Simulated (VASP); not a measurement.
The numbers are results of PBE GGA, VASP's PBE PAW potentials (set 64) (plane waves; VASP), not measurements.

Input for VASP

**POSCAR**
```
MgSe
1
    0.0000000000     2.7846000000     2.7846000000
    2.7846000000     0.0000000000     2.7846000000
    2.7846000000     2.7846000000     0.0000000000
Mg Se
1 1
Direct
  0.0000000000   0.0000000000   0.0000000000
  0.5000000000   0.5000000000   0.5000000000
```

### KPOINTS
```
Automatic mesh
0
Gamma
7 7 7
0 0 0
```

### INCAR
```
ALGO = Normal
AMIX = 0.1
BMIX = 0.0001
EDIFF = 1E-6
ENCUT = 400
GGA = PE
IMIX = 4
ISIF = 2
ISMEAR = 0
LASPH = .TRUE.
LCHARG = .FALSE.
LMAXMIX = 4
LREAL = .FALSE.
LWAVE = .FALSE.
NELM = 100
PREC = Accurate
SIGMA = 0.05
SYSTEM = MgSe
```

POTCAR, in this order: Mg Se (PBE.64 set). Program: vasp_std.

What VASP printed:

### OSZICAR
```
       N       E                     dE             d eps       ncg     rms          rms(c)
DAV:   1     0.194050256879E+02    0.19405E+02   -0.31892E+03   328   0.643E+02
DAV:   2    -0.697884303256E+01   -0.26384E+02   -0.25744E+02   424   0.952E+01
DAV:   3    -0.780459804009E+01   -0.82576E+00   -0.82576E+00   368   0.224E+01
DAV:   4    -0.780738250917E+01   -0.27845E-02   -0.27845E-02   496   0.154E+00
DAV:   5    -0.780738378388E+01   -0.12747E-05   -0.12747E-05   392   0.319E-02    0.290E+00
DAV:   6    -0.769100326718E+01    0.11638E+00   -0.60584E-02   368   0.113E+00    0.257E+00
DAV:   7    -0.748093260661E+01    0.21007E+00   -0.11167E+00   352   0.485E+00    0.156E+00
DAV:   8    -0.747960315220E+01    0.13295E-02   -0.31557E-02   344   0.118E+00    0.294E-01
DAV:   9    -0.747966891474E+01   -0.65763E-04   -0.24084E-03   448   0.356E-01    0.961E-02
DAV:  10    -0.747963209768E+01    0.36817E-04   -0.34901E-04   376   0.111E-01    0.993E-02
DAV:  11    -0.747974398035E+01   -0.11188E-03   -0.23381E-04   328   0.112E-01    0.162E-02
DAV:  12    -0.747974227093E+01    0.17094E-05   -0.22096E-05   400   0.282E-02    0.597E-03
DAV:  13    -0.747974215962E+01    0.11132E-06   -0.33469E-07   216   0.353E-03
   1 F= -.74797422E+01 E0= -.74797422E+01  d E =-.278331E-11
```

OUTCAR:
```
------------------------ aborting loop because EDIFF is reached ----------------------------------------
  FORCE on cell =-STRESS in cart. coord.  units (eV):
  Direction    XX          YY          ZZ          XY          YZ          ZX
  --------------------------------------------------------------------------------------
  Total       -0.5397326     -0.5397326     -0.5397326     -0.0000000     -0.0000000      0.0000000
  in kB      -20.0249199    -20.0249199    -20.0249199     -0.0000000     -0.0000000      0.0000000
  external PRESSURE =     -20.0249199 kB  Pullay stress =       0.0000000 kB
  volume of cell :       43.18
      direct lattice vectors                 reciprocal lattice vectors
     0.000000000  2.784600000  2.784600000    -0.179559003  0.179559003  0.179559003
     2.784600000  0.000000000  2.784600000     0.179559003 -0.179559003  0.179559003
     2.784600000  2.784600000  0.000000000     0.179559003  0.179559003 -0.179559003
 POSITION                                       TOTAL-FORCE (eV/Angst)
 -----------------------------------------------------------------------------------
      0.00000      0.00000      0.00000         0.000000     -0.000000      0.000000
      2.78460      2.78460      2.78460        -0.000000      0.000000     -0.000000
 -----------------------------------------------------------------------------------
    total drift:                                0.000000      0.000000      0.000000
  FREE ENERGIE OF THE ION-ELECTRON SYSTEM (eV)
  ---------------------------------------------------
  free  energy   TOTEN  =        -7.4797421596 eV

  energy  without entropy=       -7.4797421596  energy(sigma->0) =       -7.47974216
```
(Selected blocks of OUTCAR.)

The compound is MgSe in the rock salt structure. The cell was not relaxed at this level. The run is one of a series of settings (AMIX = 0.1, BMIX = 0.0001, IMIX = 4 against the base run), some of them coarse on purpose.
